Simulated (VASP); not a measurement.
Method: PBEsol GGA, VASP's PBE PAW potentials (set 64) (plane waves; VASP).

The input files of a VASP run:

**INCAR**
```
SYSTEM = LiI
PREC = Accurate
ENCUT = 520
EDIFF = 1E-6
NELM = 100
ALGO = Normal
LREAL = .FALSE.
LASPH = .TRUE.
ISMEAR = 0
SIGMA = 0.05
GGA = PS
LMAXMIX = 4
LWAVE = .FALSE.
LCHARG = .FALSE.
IBRION = 2
ISIF = 3
NSW = 60
EDIFFG = -0.01
```

KPOINTS:
```
Automatic mesh
0
Gamma
7 7 7
0 0 0
```

POSCAR:
```
LiI
1.0
  0.0000000000   3.0100000000   3.0100000000
  3.0100000000   0.0000000000   3.0100000000
  3.0100000000   3.0100000000   0.0000000000
Li I
1 1
Cartesian
  0.0000000000   0.0000000000   0.0000000000
  3.0100000000   3.0100000000   3.0100000000
```

POTCAR, in this order: Li_sv I (PBE.64 set). Program: vasp_std.

Energy and stress use the plane-wave basis of the starting cell. Unless said otherwise, spin-orbit coupling is left out, though it shifts the bands of the heavy elements here.

What does the run give for the energy per atom (σ→0), volume per atom, band gap (on the k-mesh)?

The energy per atom (σ→0) is -3.079 eV/atom and the band gap (on the k-mesh) is 4.36 eV. The volume per atom is 25.71 Å³/atom.

**OSZICAR**
```
...
DAV:   8    -0.615750344806E+01   -0.34833E-06   -0.34999E-07   191   0.547E-03
   3 F= -.61575034E+01 E0= -.61575034E+01  d E =-.119700E-01
       N       E                     dE             d eps       ncg     rms          rms(c)
DAV:   1    -0.615797449211E+01   -0.47139E-03   -0.78535E-03   369   0.512E-01    0.115E-01
DAV:   2    -0.615763536692E+01    0.33913E-03   -0.76847E-04   432   0.191E-01    0.573E-02
DAV:   3    -0.615754407936E+01    0.91288E-04   -0.33733E-04   367   0.924E-02    0.349E-02
DAV:   4    -0.615754364333E+01    0.43603E-06   -0.88724E-06   451   0.252E-02
   4 F= -.61575436E+01 E0= -.61575436E+01  d E =-.120101E-01
```

The compound is LiI in the rock salt structure. This run relaxes it. Symmetry was kept, so distortions that lower it aren't found.
